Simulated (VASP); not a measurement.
Input for VASP

KPOINTS:
```
Automatic
0
gamma
 16 16 16
```

**POSCAR**
```
ScN
1
    0.0000000000     2.2362564554     2.2362564554
    2.2362564554     0.0000000000     2.2362564554
    2.2362564554     2.2362564554     0.0000000000
Sc N
1 1
Direct
  0.0000000000   0.0000000000   0.0000000000
  0.5000000000   0.5000000000   0.5000000000
```

INCAR:
```
SYSTEM  =  ScN
PREC  =  Accurate; ENCUT  =  520; LREAL  =  .False.
LASPH  =  .True.
EDIFF  =  1E-7; NELM  =  100; ALGO  =  Normal
LMAXMIX  =  4
ISMEAR  =  -5
GGA  =  PS
ISIF  =  2
LWAVE  =  .False.; LCHARG  =  .True.; LORBIT  =  11
NEDOS  =  601
```

POTCAR, in this order: Sc_sv N (PBE.64 set). Program: vasp_std.

### Question
Write an equivalent input for the unnamed code.

### Answer
One equivalent input (not run):
Unnamed-code input:
```yaml
crystal:
  lattice:
    - [0.0000000, 2.2362565, 2.2362565]
    - [2.2362565, 0.0000000, 2.2362565]
    - [2.2362565, 2.2362565, 0.0000000]
  atoms:
    - { symbol: Sc, position: [0.0000000, 0.0000000, 0.0000000] }
    - { symbol: N, position: [0.5000000, 0.5000000, 0.5000000] }
kpoints:
  mp_grid: { grid: [16, 16, 16] }
hamiltonian:
  xc: pbesol
  pseudopotentials: { kind: paw }
scf:
  occupations: { method: tetrahedron }
  max_iter: 100
output: { forces: true, stress: true, eigenvalues: true }
```
The two are equivalent in intent, not identical: each code has its own PAW files, so the cut-off isn't converted (ENCUT is set for VASP's; basis.ecutwfc is left out, and the unnamed code then takes the one that its files recommend); the unnamed code stops its SCF on the density residual and VASP on the energy change (EDIFF).

The compound is ScN in the rock salt structure. It was relaxed first.
